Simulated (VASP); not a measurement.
OSZICAR of a VASP run on SiS$_{2}$ (space group Ibam):

File OSZICAR:
```
       N       E                     dE             d eps       ncg     rms          rms(c)
DAV:   1     0.102107676203E+03    0.10211E+03   -0.95390E+03  7680   0.365E+02
DAV:   2    -0.288975681527E+02   -0.13101E+03   -0.12302E+03  9532   0.100E+02
DAV:   3    -0.355344880546E+02   -0.66369E+01   -0.65439E+01  9576   0.210E+01
DAV:   4    -0.355990577593E+02   -0.64570E-01   -0.64547E-01  9376   0.229E+00
DAV:   5    -0.355999199991E+02   -0.86224E-03   -0.86220E-03  9504   0.263E-01    0.183E+01
DAV:   6    -0.346299689539E+02    0.96995E+00   -0.34881E-01  8784   0.205E+00    0.109E+01
DAV:   7    -0.344641000789E+02    0.16587E+00   -0.51248E-01  9284   0.199E+00    0.211E+00
DAV:   8    -0.344484943563E+02    0.15606E-01   -0.10339E-01  8528   0.903E-01    0.977E-01
DAV:   9    -0.344479708422E+02    0.52351E-03   -0.52447E-03  9024   0.192E-01    0.388E-01
DAV:  10    -0.344478498274E+02    0.12101E-03   -0.73484E-04  8880   0.769E-02    0.426E-01
DAV:  11    -0.344477408280E+02    0.10900E-03   -0.10523E-04  8928   0.327E-02    0.516E-02
DAV:  12    -0.344477397399E+02    0.10881E-05   -0.17052E-05  9152   0.102E-02    0.402E-02
DAV:  13    -0.344477392227E+02    0.51721E-06   -0.25800E-06  9344   0.405E-03    0.105E-02
DAV:  14    -0.344477392064E+02    0.16340E-07   -0.18807E-07  8984   0.116E-03
   1 F= -.34447739E+02 E0= -.34447739E+02  d E =-.234138E-18
 imaginary and real dielectric function
```

**Question.** Which electronic solver shows in the log?

**Answer.** It is blocked Davidson (ALGO = Normal, or the opening steps of other solvers). The INCAR had ALGO = Normal.

**Question.** Can the final energy be trusted as converged?

**Answer.** The calculation finished and met its thresholds. It stopped with EDIFF = 1E-7, NELM = 100 (LDA (Ceperley-Alder, Perdew-Zunger), plane waves, VASP's LDA PAW potentials (set 64)). The dielectric response may not be converged in the k-mesh; for small gaps it tends to come out too large.

The structure comes from a computed database's SiS2 entry (Ibam); how it stands against other phases isn't given here. It was relaxed first, which changed the volume by -13 %.
